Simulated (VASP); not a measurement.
These are r2SCAN meta-GGA, VASP's PBE PAW potentials (set 64) (plane waves; VASP) values and carry that method's errors.

Input for VASP

**POSCAR**
```
TiN
1
    0.0000000000     2.1200000000     2.1200000000
    2.1200000000     0.0000000000     2.1200000000
    2.1200000000     2.1200000000     0.0000000000
Ti N
1 1
Direct
  0.0000000000   0.0000000000   0.0000000000
  0.5000000000   0.5000000000   0.5000000000
```

INCAR:
```
ALGO=Normal
EDIFF=1E-6
EDIFFG=-0.01
ENCUT=530
IBRION=2
ISIF=3
ISMEAR=1
LASPH=T
LCHARG=F
LMAXMIX=4
LMIXTAU=T
LREAL=F
LWAVE=F
METAGGA=R2SCAN
NELM=100
NSW=60
PREC=Accurate
SIGMA=0.1
SYSTEM=TiN
```

KPOINTS:
```
Automatic mesh
0
Gamma
13 13 13
0 0 0
```

POTCAR, in this order: Ti_sv N (PBE.64 set). Program: vasp_std.

What will the output report for the number of irreducible k-points (NKPTS), largest plane-wave count, number of space-group operations, FFT grid (NGX, NGY, NGZ)?

```yaml
number of irreducible k-points (NKPTS): 84
largest_plane_wave_count: 537
number_of_space_group_operations: 48
FFT grid (NGX, NGY, NGZ): 24 × 24 × 24
```

The compound is TiN in the rock salt structure. The run is a cell relaxation at this level, which met its stopping criterion at the first ionic step, so the cell stayed as given. The electron count is odd and the run is not spin-polarised, which forces a metal.
